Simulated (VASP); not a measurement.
Calculation: PBEsol GGA, VASP's PBE PAW potentials (set 64) (plane waves; VASP 6.6.1).

VASP input:

**POSCAR**
```
ZnF2
1
    4.7200633615    -0.0000000000     0.0000000000
    0.0000000000     4.7200633615     0.0000000000
    0.0000000000     0.0000000000     3.1400927636
Zn F
2 4
Direct
  0.0000000000   0.0000000000   0.0000000000
  0.5000000000   0.5000000000   0.5000000000
  0.3035869655   0.3035869655   0.0000000000
  0.8035869655   0.1964130345   0.5000000000
  0.1964130345   0.8035869655   0.5000000000
  0.6964130345   0.6964130345   0.0000000000
```

### INCAR
```
LCHARG  =  .FALSE.
NSW  =  1
ENCUT  =  520
SYSTEM  =  ZnF2
NELM  =  100
IBRION  =  8   ! DFPT with symmetry
GGA  =  PS   ! PBEsol
PREC  =  Accurate
ISMEAR  =  0
EDIFF  =  1E-8
ALGO  =  Normal   ! blocked Davidson
LREAL  =  .FALSE.   ! projection in real space or not
LMAXMIX  =  4   ! l cut-off of mixed one-centre charges
LASPH  =  .TRUE.   ! aspherical one-centre terms
LWAVE  =  .FALSE.
LEPSILON  =  .TRUE.
SIGMA  =  0.01   ! width (eV)
```

KPOINTS:
```
Automatic mesh
0
Gamma
5 5 7
0 0 0
```

POTCAR, in this order: Zn F (PBE.64 set). Program: vasp_std.

What VASP printed:

**OUTCAR**
```


 HEAD OF MICROSCOPIC STATIC DIELECTRIC TENSOR (INDEPENDENT PARTICLE, excluding Hartree and local field effects)
 ------------------------------------------------------
           2.588788     0.000000     0.000000
           0.000000     2.588788     0.000000
           0.000000     0.000000     2.687652
 ------------------------------------------------------

 MACROSCOPIC STATIC DIELECTRIC TENSOR (including local field effects in DFT)
 ------------------------------------------------------
           2.538467     0.000000     0.000000
           0.000000     2.538467     0.000000
           0.000000     0.000000     2.643192
 ------------------------------------------------------

 PIEZOELECTRIC TENSOR (including local field effects)  for field in x, y, z        (e  Angst)
          XX          YY          ZZ          XY          YZ          ZX
  --------------------------------------------------------------------------------
  x     0.00000     0.00000     0.00000     0.00000     0.00000     0.00000
  y     0.00000     0.00000     0.00000     0.00000     0.00000     0.00000
  z     0.00000     0.00000     0.00000     0.00000     0.00000     0.00000

 PIEZOELECTRIC TENSOR (including local field effects)  for field in x, y, z        (C/m^2)
          XX          YY          ZZ          XY          YZ          ZX
  --------------------------------------------------------------------------------
  x     0.00000     0.00000     0.00000     0.00000     0.00000     0.00000
  y     0.00000     0.00000     0.00000     0.00000     0.00000     0.00000
  z     0.00000     0.00000     0.00000     0.00000     0.00000     0.00000

 BORN EFFECTIVE CHARGES (including local field effects) (in |e|, cummulative output)
 ---------------------------------------------------------------------------------
 ion    1
    1     2.22562     0.15897     0.00000
    2     0.15897     2.22562     0.00000
    3     0.00000     0.00000     2.40870
 ion    2
    1     2.22562    -0.15897     0.00000
    2    -0.15897     2.22562     0.00000
    3     0.00000     0.00000     2.40870
 ion    3
    1    -1.11281    -0.40904     0.00000
    2    -0.40904    -1.11281     0.00000
    3     0.00000     0.00000    -1.20435
 ion    4
    1    -1.11281     0.40904     0.00000
    2     0.40904    -1.11281     0.00000
    3     0.00000     0.00000    -1.20435
 ion    5
    1    -1.11281     0.40904     0.00000
    2     0.40904    -1.11281     0.00000
    3     0.00000     0.00000    -1.20435
 ion    6
    1    -1.11281    -0.40904     0.00000
    2    -0.40904    -1.11281     0.00000
    3     0.00000     0.00000    -1.20435
```
(Selected blocks of OUTCAR.)

The compound is ZnF2 in the rutile structure. It was relaxed first.
